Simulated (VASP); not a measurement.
All values below come from PBEsol GGA, VASP's PBE PAW potentials (set 64) (plane waves; VASP 6.6.1).

A VASP calculation is set up with these files.

INCAR:
```
# general
SYSTEM             =SrTiO3
PREC               =Accurate
ENCUT              =620
LREAL              =.False.
LASPH              =.True.

# electronic loop
EDIFF              =1E-6
NELM               =100
ALGO               =Normal
LMAXMIX            =4

# smearing
ISMEAR             =0
SIGMA              =0.05

# functional
GGA                =PS

# ions
IBRION             =2
NSW                =30
ISIF               =3
EDIFFG             =-0.01

# output
LWAVE              =.False.
LCHARG             =.False.

# other
LATTICE_CONSTRAINTS=.FALSE. .FALSE. .TRUE.
```

**POSCAR**
```
SrTiO3
1
    3.8957750183     0.0000000000     0.0000000000
    0.0000000000     3.8957750183     0.0000000000
    0.0000000000     0.0000000000     3.8992201680
Sr Ti O
1 1 3
Direct
  0.0000000000   0.0000000000   0.0007724117
  0.5000000000   0.5000000000   0.4989592765
  0.5000000000   0.0000000000   0.5044358743
  0.0000000000   0.5000000000   0.5044358743
  0.5000000000   0.5000000000   0.0042005633
```

KPOINTS:
```
Automatic mesh
0
G
 6 6 6
```

POTCAR, in this order: Sr_sv Ti_sv O (PBE.64 set). Program: vasp_std.

What VASP printed:

OUTCAR:
```
 ion  position               nearest neighbor table
   1  0.000  0.000  0.001-   3 2.75   4 2.75   4 2.75   3 2.75   5 2.75   5 2.75   5 2.75   5 2.75
                             3 2.77   4 2.77   4 2.77   3 2.77   2 3.37   2 3.37   2 3.37   2 3.37
   2  0.500  0.500  0.499-   5 1.93   4 1.95   3 1.95   3 1.95   4 1.95   5 1.97   1 3.37   1 3.37
                             1 3.37   1 3.37   1 3.38   1 3.38   1 3.38   1 3.38
   3  0.500  0.000  0.504-   2 1.95   2 1.95   1 2.75   1 2.75   1 2.77   1 2.77
   4  0.000  0.500  0.504-   2 1.95   2 1.95   1 2.75   1 2.75   1 2.77   1 2.77
   5  0.500  0.500  0.004-   2 1.93   2 1.97   1 2.75   1 2.75   1 2.75   1 2.75
  LATTYP: Found a simple tetragonal cell.
 ALAT       =     3.8957750183
 C/A-ratio  =     1.0008843297
 Subroutine PRICEL returns:
 Original cell was already a primitive cell.
 Subroutine GETGRP returns: Found  8 space group operations
The static configuration has the point symmetry C_4v.
The dynamic configuration has the point symmetry C_4v.
 Subroutine INISYM returns: Found  8 space group operations
 Subroutine IBZKPT returns following result:
 Found     40 irreducible k-points:

 Following reciprocal coordinates:
            Coordinates               Weight
  0.000000  0.000000  0.000000      1.000000
  0.166667  0.000000  0.000000      4.000000
  0.333333  0.000000  0.000000      4.000000
  0.500000  0.000000  0.000000      2.000000
  0.166667  0.166667  0.000000      4.000000
  0.333333  0.166667  0.000000      8.000000
  0.500000  0.166667  0.000000      4.000000
  0.333333  0.333333  0.000000      4.000000
  0.500000  0.333333  0.000000      4.000000
  0.500000  0.500000  0.000000      1.000000
  0.000000  0.000000  0.166667      2.000000
  0.166667  0.000000  0.166667      8.000000
  0.333333  0.000000  0.166667      8.000000
  0.500000  0.000000  0.166667      4.000000
  0.166667  0.166667  0.166667      8.000000
  0.333333  0.166667  0.166667     16.000000
  0.500000  0.166667  0.166667      8.000000
  0.333333  0.333333  0.166667      8.000000
...
```

OSZICAR:
```
       N       E                     dE             d eps       ncg     rms          rms(c)
DAV:   1     0.486001623911E+03    0.48600E+03   -0.24192E+04  1920   0.211E+03
DAV:   2     0.146207450694E+01   -0.48454E+03   -0.47646E+03  2264   0.535E+02
DAV:   3    -0.491952855476E+02   -0.50657E+02   -0.49379E+02  2776   0.160E+02
DAV:   4    -0.515506098505E+02   -0.23553E+01   -0.23542E+01  2792   0.310E+01
DAV:   5    -0.516298056494E+02   -0.79196E-01   -0.79191E-01  2688   0.459E+00    0.278E+01
DAV:   6    -0.421012140060E+02    0.95286E+01   -0.61741E+01  2888   0.742E+01    0.170E+01
DAV:   7    -0.421021337870E+02   -0.91978E-03   -0.81159E+00  2344   0.221E+01    0.110E+01
DAV:   8    -0.421623585204E+02   -0.60225E-01   -0.22278E+00  2480   0.164E+01    0.368E+00
DAV:   9    -0.420268407857E+02    0.13552E+00   -0.63575E-01  2272   0.830E+00    0.913E-01
DAV:  10    -0.420315524300E+02   -0.47116E-02   -0.11981E-01  2672   0.246E+00    0.789E-01
DAV:  11    -0.420238547410E+02    0.76977E-02   -0.63485E-02  2928   0.211E+00    0.177E-01
DAV:  12    -0.420236264975E+02    0.22824E-03   -0.26507E-03  2384   0.597E-01    0.634E-02
DAV:  13    -0.420236316115E+02   -0.51140E-05   -0.24764E-04  2728   0.147E-01    0.402E-02
DAV:  14    -0.420236364802E+02   -0.48687E-05   -0.61709E-05  2736   0.662E-02    0.165E-02
DAV:  15    -0.420236335260E+02    0.29542E-05   -0.15312E-05  2448   0.409E-02    0.415E-03
DAV:  16    -0.420236338401E+02   -0.31406E-06   -0.93467E-07  1192   0.962E-03
   1 F= -.42023634E+02 E0= -.42023634E+02  d E =-.420236E+02
       N       E                     dE             d eps       ncg     rms          rms(c)
DAV:   1    -0.420246477905E+02   -0.10143E-02   -0.45985E-02  2040   0.220E+00    0.269E-01
DAV:   2    -0.420239469701E+02    0.70082E-03   -0.30666E-03  2160   0.576E-01    0.116E-01
DAV:   3    -0.420237325508E+02    0.21442E-03   -0.10240E-03  2696   0.234E-01    0.443E-02
DAV:   4    -0.420237227426E+02    0.98081E-05   -0.18744E-04  2632   0.861E-02    0.368E-02
DAV:   5    -0.420237251595E+02   -0.24169E-05   -0.32103E-05  3144   0.591E-02    0.242E-02
DAV:   6    -0.420237269068E+02   -0.17473E-05   -0.15126E-05  2952   0.308E-02    0.141E-02
DAV:   7    -0.420237284481E+02   -0.15413E-05   -0.37137E-06  2096   0.154E-02    0.415E-03
DAV:   8    -0.420237288609E+02   -0.41276E-06   -0.67497E-07  1088   0.646E-03
   2 F= -.42023729E+02 E0= -.42023729E+02  d E =-.950208E-04
       N       E                     dE             d eps       ncg     rms          rms(c)
DAV:   1    -0.420237793288E+02   -0.50881E-04   -0.21461E-03  2072   0.475E-01    0.582E-02
DAV:   2    -0.420237471621E+02    0.32167E-04   -0.14486E-04  2224   0.125E-01    0.252E-02
DAV:   3    -0.420237370915E+02    0.10071E-04   -0.47832E-05  2712   0.504E-02    0.968E-03
DAV:   4    -0.420237363164E+02    0.77512E-06   -0.85917E-06  2272   0.189E-02
   3 F= -.42023736E+02 E0= -.42023736E+02  d E =-.102476E-03
       N       E                     dE             d eps       ncg     rms          rms(c)
DAV:   1    -0.420237398251E+02   -0.27336E-05   -0.19200E-04  2080   0.148E-01    0.185E-02
DAV:   2    -0.420237362321E+02    0.35930E-05   -0.13502E-05  2328   0.380E-02    0.836E-03
DAV:   3    -0.420237352386E+02    0.99351E-06   -0.51630E-06  2512   0.172E-02
   4 F= -.42023735E+02 E0= -.42023735E+02  d E =-.101399E-03
       N       E                     dE             d eps       ncg     rms          rms(c)
DAV:   1    -0.420237362738E+02   -0.41696E-07   -0.36798E-05  2160   0.610E-02    0.830E-03
DAV:   2    -0.420237357046E+02    0.56920E-06   -0.28030E-06  1936   0.186E-02
   5 F= -.42023736E+02 E0= -.42023736E+02  d E =-.101865E-03
       N       E                     dE             d eps       ncg     rms          rms(c)
DAV:   1    -0.420237362250E+02    0.48859E-07   -0.15770E-05  2064   0.426E-02    0.611E-03
DAV:   2    -0.420237357387E+02    0.48626E-06   -0.11985E-06  1400   0.135E-02
   6 F= -.42023736E+02 E0= -.42023736E+02  d E =-.101899E-03
       N       E                     dE             d eps       ncg     rms          rms(c)
DAV:   1    -0.420237414509E+02   -0.52259E-05   -0.12294E-03  1928   0.237E-01    0.122E-02
DAV:   2    -0.420237431596E+02   -0.17087E-05   -0.25520E-05  2224   0.348E-02    0.895E-03
DAV:   3    -0.420237430919E+02    0.67640E-07   -0.19173E-06  1688   0.752E-03
   7 F= -.42023743E+02 E0= -.42023743E+02  d E =-.735321E-05
       N       E                     dE             d eps       ncg     rms          rms(c)
DAV:   1    -0.420237425803E+02    0.57929E-06   -0.11023E-02  1928   0.710E-01    0.364E-02
DAV:   2    -0.420237580076E+02   -0.15427E-04   -0.22615E-04  2224   0.102E-01    0.269E-02
DAV:   3    -0.420237574251E+02    0.58246E-06   -0.18486E-05  2728   0.206E-02    0.122E-02
DAV:   4    -0.420237573120E+02    0.11317E-06   -0.13202E-06  1160   0.883E-03
   8 F= -.42023757E+02 E0= -.42023757E+02  d E =-.215732E-04
```

**OUTCAR**
```
------------------------ aborting loop because EDIFF is reached ----------------------------------------
  FORCE on cell =-STRESS in cart. coord.  units (eV):
  Direction    XX          YY          ZZ          XY          YZ          ZX
  --------------------------------------------------------------------------------------
  Total       -0.0594899     -0.0594899      0.0041285      0.0000000      0.0000000      0.0000000
  in kB       -1.6125917     -1.6125917      0.1119106      0.0000000      0.0000000      0.0000000
  external PRESSURE =      -1.0377576 kB  Pullay stress =       0.0000000 kB
  volume of cell :       59.11
      direct lattice vectors                 reciprocal lattice vectors
     3.895775018  0.000000000  0.000000000     0.256688334  0.000000000  0.000000000
     0.000000000  3.895775018  0.000000000     0.000000000  0.256688334  0.000000000
     0.000000000  0.000000000  3.894412016     0.000000000  0.000000000  0.256778172
 POSITION                                       TOTAL-FORCE (eV/Angst)
 -----------------------------------------------------------------------------------
      0.00000      0.00000      0.00055        -0.000000      0.000000     -0.005034
      1.94789      1.94789      1.94322        -0.000000     -0.000000     -0.005447
      1.94789      0.00000      1.96558        -0.000000      0.000000      0.001084
      0.00000      1.94789      1.96558        -0.000000      0.000000      0.001084
      1.94789      1.94789      0.01654         0.000000      0.000000      0.008314
 -----------------------------------------------------------------------------------
    total drift:                                0.000000     -0.000000     -0.000833
  FREE ENERGIE OF THE ION-ELECTRON SYSTEM (eV)
  ---------------------------------------------------
  free  energy   TOTEN  =       -42.0237573120 eV

  energy  without entropy=      -42.0237573120  energy(sigma->0) =      -42.02375731

 reached required accuracy - stopping structural energy minimisation
```
(Selected blocks of OUTCAR.)

**CONTCAR**
```
SrTiO3
   1.00000000000000
     3.8957750183000002    0.0000000000000000    0.0000000000000000
     0.0000000000000000    3.8957750183000002    0.0000000000000000
     0.0000000000000000    0.0000000000000000    3.8944120163517004
  Sr              Ti              O
     1     1     3
Direct
     0.0000000000000000    0.0000000000000000    0.0001406118299708
     0.5000000000000000    0.5000000000000000    0.4989774264250084
     0.5000000000000000    0.0000000000000000    0.5047192997005554
     0.0000000000000000    0.5000000000000000    0.5047192997005554
     0.5000000000000000    0.5000000000000000    0.0042473624439145
```

The compound is SrTiO3, a perovskite that is cubic in its ideal form. The cell run here is polar and tetragonal (P4mm), with Ti and O shifted against each other along c. The forces left at the end still push them further apart, so the size of this small shift isn't settled at the force threshold used. This cell is a film held at an in-plane strain of +0 % and +0 %. Symmetry was kept, so distortions that lower it aren't found.
